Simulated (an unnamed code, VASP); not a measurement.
Two plane-wave programs on TiGe

```
CELL_PARAMETERS angstrom
0.00000 3.24177 3.24177
3.24177 0.00000 3.24177
3.24177 3.24177 0.00000
ATOMIC_POSITIONS crystal
Ti 0.00000 0.00000 0.00000
Ge 0.25000 0.25000 0.25000
```

The cell comes from a database or a generator and needn't be the stable form of this composition.

Alike in both runs: task single point; functional PBEsol; k mesh 6 × 6 × 6; occupations gaussian, width 0.1 eV; no spin polarisation.

|  | VASP | unnamed code |
| --- | --- | --- |
| version | VASP 6.6.1 | unnamed code |
| potentials or method | VASP PAW PBE potentials, release 64 (Ti_sv, Ge_d) | scalar-relativistic, plane waves, PAW |
| plane-wave cutoff (eV) | 520 | 420 |
| valence electrons in the cell | 26 | 26 |

|  | VASP | unnamed code | unnamed code less VASP |
| --- | --- | --- | --- |
| gap on the k mesh at the Fermi level (eV) | 0.42 | 0.42 | -0.001 |
| least direct gap on the mesh (eV) | 0.45 | 0.45 | 0.000 |
| pressure (GPa) | -11.5 | -11.5 | +0.01 |

Caveats: the PAW data sets were made with another functional, which shifts forces and pressure a little (VASP). A k mesh can miss the band edges. A hybrid or GW would open this gap; PBEsol tends to underestimate it.
